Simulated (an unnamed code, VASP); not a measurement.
# NbZn2 (Zn-Nb-Zn stack, (100) layers) in two plane-wave programs, part 2 of 2

Wanted: the spread between two codes on one cell, functional and k mesh. The structure shown is the end of the unnamed-code relaxation below.

VASP 6.6.1 and the unnamed code.

So far: Set-up; the unnamed code: relaxation, PBEsol.

### 3. VASP: single point, PBEsol

Level of this step: VASP Kohn-Sham DFT of a periodic cell, PBEsol, VASP PAW PBE potentials, recommended; plane waves and PAW (Zn, Nb_sv) (VASP).

The same cell, functional, mesh and smearing now go to VASP, with its own data sets.

Lines of VASP's logs that name or quote its potential files are left out.

The input, INCAR:

```
SYSTEM = NbZn2
PREC     = Accurate       ! precision mode
ENCUT    = 520            ! plane-wave cutoff, eV
EDIFF    = 1E-6           ! SCF threshold, eV
ISMEAR   = 0              ! smearing method
SIGMA    = 0.1            ! smearing width, eV
LREAL    = .FALSE.        ! projectors in reciprocal space
LASPH    = .TRUE.         ! aspherical terms in the spheres
NELM     = 80             ! most SCF steps
ALGO     = Normal         ! electronic algorithm
ISIF     = 2              ! what is computed and relaxed
LWAVE    = .FALSE.        ! write WAVECAR
LCHARG   = .FALSE.        ! write CHGCAR
LDIPOL   = .TRUE.       
IDIPOL   = 3            
DIPOL    = 0.5 0.5 0.236
GGA      = PS             ! functional
NBANDS   = 26             ! bands
```

The input, POSCAR:

```
NbZn2
1.0
    2.8135322801      0.0000000000      0.0000000000
    0.0000000000      2.8135322801      0.0000000000
    0.0000000000      0.0000000000     32.1154791709
Zn Nb
2 1
Direct
    0.0000000000      0.0000000000      0.1774590159
    0.0000000000      0.0000000000      0.2945171275
    0.5000000000      0.5000000000      0.2359880717
```

The input, KPOINTS:

```
Automatic mesh
0
G
  6 6 1
  0 0 0
```

PAW data sets: Zn and Nb_sv (PBE family, release 64).

On the command line:

```bash
mpirun -np 1 vasp_std > vasp.out
```

Numbers of over 12 decimals in the logs are rounded to 6 here.

The program printed:

```text
[banner, memory and clock lines left out]
POSCAR found type information on POSCAR ZnNb
 POSCAR found :  2 types and       3 ions
|                                                                             |
|                                                                             |
|     You enforced a specific xc type in the INCAR file but a different       |
|     [... a line on the potential file left out ...]
|     I HOPE YOU KNOW WHAT YOU ARE DOING!                                     |
|                                                                             |

 LDA part: xc-table for (Slater+PW92), standard interpolation
 POSCAR, INCAR and KPOINTS ok, starting setup
 FFT: planning ... GRIDC
 FFT: planning ... GRID_SOFT
 FFT: planning ... GRID
 WAVECAR not read
 entering main loop
N       E                     dE             d eps       ncg     rms          rms(c)
DAV:   1     0.276191547924E+03    0.27619E+03   -0.17132E+04   584   0.122E+03
DAV:   2     0.122382171700E+02   -0.26395E+03   -0.25634E+03   602   0.338E+02
DAV:   3    -0.135245125022E+02   -0.25763E+02   -0.24976E+02   850   0.104E+02
DAV:   4    -0.147104460838E+02   -0.11859E+01   -0.11763E+01   782   0.185E+01
DAV:   5    -0.147736249422E+02   -0.63179E-01   -0.63105E-01   792   0.365E+00    0.885E+00
DAV:   6    -0.133351755163E+02    0.14384E+01   -0.47860E+00   654   0.346E+01    0.504E+00
DAV:   7    -0.131258422749E+02    0.20933E+00   -0.13110E+00   698   0.123E+01    0.126E+00
DAV:   8    -0.131004968697E+02    0.25345E-01   -0.19641E-01   706   0.457E+00    0.901E-01
DAV:   9    -0.130950013267E+02    0.54955E-02   -0.25580E-02   658   0.159E+00    0.126E-01
DAV:  10    -0.130942779076E+02    0.72342E-03   -0.52852E-03   716   0.485E-01    0.756E-02
DAV:  11    -0.130947309540E+02   -0.45305E-03   -0.43438E-04   740   0.158E-01    0.599E-02
DAV:  12    -0.130955065142E+02   -0.77556E-03   -0.11370E-03   588   0.155E-01    0.359E-02
DAV:  13    -0.130959119180E+02   -0.40540E-03   -0.78420E-05   702   0.817E-02    0.155E-02
DAV:  14    -0.130965303004E+02   -0.61838E-03   -0.19784E-04   574   0.484E-02    0.108E-02
DAV:  15    -0.130967227744E+02   -0.19247E-03   -0.17668E-05   602   0.308E-02    0.575E-03
DAV:  16    -0.130969418675E+02   -0.21909E-03   -0.15480E-05   568   0.209E-02    0.377E-03
DAV:  17    -0.130969988951E+02   -0.57028E-04   -0.26389E-06   510   0.879E-03    0.169E-03
DAV:  18    -0.130970379257E+02   -0.39031E-04   -0.14291E-06   426   0.488E-03    0.760E-04
DAV:  19    -0.130970501509E+02   -0.12225E-04   -0.34501E-07   432   0.260E-03    0.482E-04
DAV:  20    -0.130970543794E+02   -0.42285E-05   -0.10042E-07   428   0.943E-04    0.123E-04
DAV:  21    -0.130970554035E+02   -0.10241E-05   -0.18603E-08   368   0.608E-04    0.157E-04
DAV:  22    -0.130970557057E+02   -0.30213E-06   -0.53944E-09   378   0.388E-04
   1 F= -.13097056E+02 E0= -.13092609E+02  d E =-.889392E-02
```

Hardware: 1 MPI rank of an x86-64 processor (model not recorded), shared host.

From OUTCAR (step 3):

```text
 ion  position               nearest neighbor table
   1  0.000  0.000  0.177-   3 2.74   3 2.74   3 2.74   3 2.74
   2  0.000  0.000  0.295-   3 2.74   3 2.74   3 2.74   3 2.74
   3  0.500  0.500  0.236-   1 2.74   2 2.74   1 2.74   2 2.74   1 2.74   2 2.74   1 2.74   2 2.74

----------------------------------------------------------------------------------------

  volume of cell :     254.2250

  direct lattice vectors                    reciprocal lattice vectors
     2.813532280  0.000000000  0.000000000     0.355425103  0.000000000  0.000000000
     0.000000000  2.813532280  0.000000000     0.000000000  0.355425103  0.000000000
     0.000000000  0.000000000 32.115479171     0.000000000  0.000000000  0.031137633

 Following reciprocal coordinates:
            Coordinates               Weight
  0.000000  0.000000  0.000000      1.000000
  0.166667  0.000000  0.000000      4.000000
  0.333333  0.000000  0.000000      4.000000
  0.500000  0.000000  0.000000      2.000000
  0.166667  0.166667  0.000000      4.000000
  0.333333  0.166667  0.000000      8.000000
  0.500000  0.166667  0.000000      4.000000
  0.333333  0.333333  0.000000      4.000000
  0.500000  0.333333  0.000000      4.000000
  0.500000  0.500000  0.000000      1.000000
   k-points           NKPTS =     10   k-points in BZ     NKDIM =     10   number of bands    NBANDS=     26
   number of dos      NEDOS =    301   number of ions     NIONS =      3
   total plane-waves  NPLWV = 138240
   dimension x,y,z NGX =    24 NGY =   24 NGZ =  240
   dimension x,y,z NGXF=    48 NGYF=   48 NGZF=  480
   ions per type =               2   1
   NGX,Y,Z   is equivalent  to a cutoff of  14.18, 14.18, 12.42 a.u.
   NGXF,Y,Z  is equivalent  to a cutoff of  28.36, 28.36, 24.85 a.u.
 SYSTEM =  NbZn2
[...]
2     -32.6275      2.00000
      3     -32.4769      2.00000
      4     -31.7109      2.00000
      5      -9.2801      2.00000
      6      -9.2454      2.00000
      7      -9.1821      2.00000
      8      -9.0043      2.00000
      9      -8.8787      2.00000
     10      -8.8144      2.00000
     11      -8.7517      2.00000
     12      -8.7465      2.00000
     13      -8.7045      2.00000
     14      -8.6957      2.00000
     15      -7.2296      2.00000
     16      -6.6540      2.00000
     17      -3.4966      2.00000
     18      -2.7395      2.00000
     19      -2.2802      2.00000
     20      -0.4132      0.00000
     21       0.4090      0.00000
     22       0.8784      0.00000
     23       1.1489      0.00000
     24       2.6752      0.00000
     25       3.5187      0.00000
     26       3.7815      0.00000

 k-point     4 :       0.5000    0.0000    0.0000
  band No.  band energies     occupation
      1     -56.1671      2.00000
      2     -32.8890      2.00000
      3     -32.4397      2.00000
      4     -31.6849      2.00000
      5      -9.2731      2.00000
      6      -9.2660      2.00000
      7      -9.1926      2.00000
      8      -9.0702      2.00000
      9      -8.7924      2.00000
     10      -8.7718      2.00000
     11      -8.7644      2.00000
     12      -8.7578      2.00000
     13      -8.7515      2.00000
     14      -8.7074      2.00000
     15      -5.9425      2.00000
     16      -4.8669      2.00000
     17      -4.4111      2.00000
     18      -2.9311      2.00000
     19      -2.8018      2.00000
     20      -0.4419      0.00000
     21      -0.1446      0.00000
     22       0.3178      0.00000
     23       1.3567      0.00000
     24       2.8031      0.00000
     25       5.0024      0.00000
     26       5.8691      0.00000

 k-point     5 :       0.1667    0.1667    0.0000
  band No.  band energies     occupation
      1     -56.2330      2.00000
      2     -32.5149      2.00000
      3     -32.0616      2.00000
      4     -32.0348      2.00000
      5      -9.1902      2.00000
      6      -9.1326      2.00000
      7      -9.1260      2.00000
      8      -9.0538      2.00000
      9      -9.0038      2.00000
     10      -8.8601      2.00000
     11      -8.8244      2.00000
     12      -8.8141      2.00000
     13      -8.7208      2.00000
     14      -8.6676      2.00000
     15      -8.2837      2.00000
     16      -7.2623      2.00000
     17      -3.7648      2.00000
     18      -2.7744      2.00000
     19      -1.6195      0.00060
     20      -0.7013      0.00000
     21      -0.6352      0.00000
     22       0.7796      0.00000
     23       1.8647      0.00000
     24       2.7194      0.00000
     25       2.9834      0.00000
     26       3.0474      0.00000

 k-point     6 :       0.3333    0.1667    0.0000
  band No.  band energies     occupation
      1     -56.1688      2.00000
      2     -32.5905      2.00000
      3     -32.4433      2.00000
      4     -31.9876      2.00000
      5      -9.1218      2.00000
      6      -9.0995      2.00000
      7      -9.0827      2.00000
      8      -9.0031      2.00000
      9      -8.8700      2.00000
     10      -8.8545      2.00000
     11      -8.8475      2.00000
     12      -8.8230      2.00000
     13      -8.8211      2.00000
     14      -8.7535      2.00000
     15      -6.7564      2.00000
     16      -6.3705      2.00000
     17      -2.9001      2.00000
     18      -2.4073      2.00000
     19      -2.2021      2.00000
     20      -0.4154      0.00000
     21      -0.3227      0.00000
     22       0.6640      0.00000
     23       2.4436      0.00000
     24       2.9439      0.00000
     25       3.9478      0.00000
     26       4.2936      0.00000

------------------------ aborting loop because EDIFF is reached ----------------------------------------

 vacuum level on the upper side and lower side of the slab       (xc-potential included)        -0.010        -0.010

  FORCE on cell =-STRESS in cart. coord.  units (eV):
  Direction    XX          YY          ZZ          XY          YZ          ZX
  --------------------------------------------------------------------------------------
  augment   100.67204   100.67204    97.73047    -0.00000     0.00000    -0.00000
  -------------------------------------------------------------------------------------
  Total        0.0095494      0.0095494      0.0093444      0.0000000      0.0000000      0.0000000
  in kB        0.0601825      0.0601825      0.0588906      0.0000000      0.0000000      0.0000000
  external PRESSURE =       0.0597518 kB  Pullay stress =       0.0000000 kB

 VOLUME and BASIS-vectors are now :
 -----------------------------------------------------------------------------
  energy-cutoff  :      520.00
  volume of cell :      254.22
      direct lattice vectors                 reciprocal lattice vectors
     2.813532280  0.000000000  0.000000000     0.355425103  0.000000000  0.000000000
     0.000000000  2.813532280  0.000000000     0.000000000  0.355425103  0.000000000
     0.000000000  0.000000000 32.115479171     0.000000000  0.000000000  0.031137633

 POSITION                                       TOTAL-FORCE (eV/Angst)
 -----------------------------------------------------------------------------------
      0.00000      0.00000      5.69918        -0.000000      0.000000     -0.006452
      0.00000      0.00000      9.45856         0.000000      0.000000      0.006452
      1.40677      1.40677      7.57887        -0.000000      0.000000      0.000000
 -----------------------------------------------------------------------------------
    total drift:                                0.000000     -0.000000     -0.000178

  FREE ENERGIE OF THE ION-ELECTRON SYSTEM (eV)
  ---------------------------------------------------
  free  energy   TOTEN  =       -13.0970557057 eV

  energy  without entropy=      -13.0881617822  energy(sigma->0) =      -13.09260874

 vacuum level on the upper side and lower side of the slab         1.815         1.815

[... 4 further parts left out ...]
```

The run ends at a pressure of 0.01 GPa, with forces up to 0.0065 eV/Å.

### 4. Differences

Known differences besides the potentials themselves: the unnamed code cuts the interaction across the vacuum, VASP repeats the sheet with a dipole correction (LDIPOL); the cutoff is 420 eV in the unnamed code and 520 eV in VASP; the unnamed code makes its cores anew for this functional, VASP keeps those of its PBE data sets. Total energies have different zeros and are not compared.

The largest component of a force difference here is 7 meV/Å. Where the cell holds vacuum, a pressure given here is an average over it and none of the material.

### 5. Summary of results

```
r.m.s. force difference (single point, PBEsol) : 3.1 meV/Å
```

In words: The r.m.s. force difference is 3.1 meV/Å (single point, PBEsol), within the 12 meV/Å picked in this series as the mark of a large difference. How closely two codes agree says nothing of how well the functional describes the real material.

[Lines on the potential files, build, host, timing and source positions are cut from VASP's logs without a mark.]

[Logs are printed without paths, hosts, clocks, repeated set-up lines and the standing remarks that a program may print on its own settings, such as how far it seeks lower states.]

[Hosts, paths, dates, database ids (printed as entryN), source tags and the programs' standing remarks are cut or masked in the printed files.]

[VASP runs that did not converge can be left out without a line of their own.]
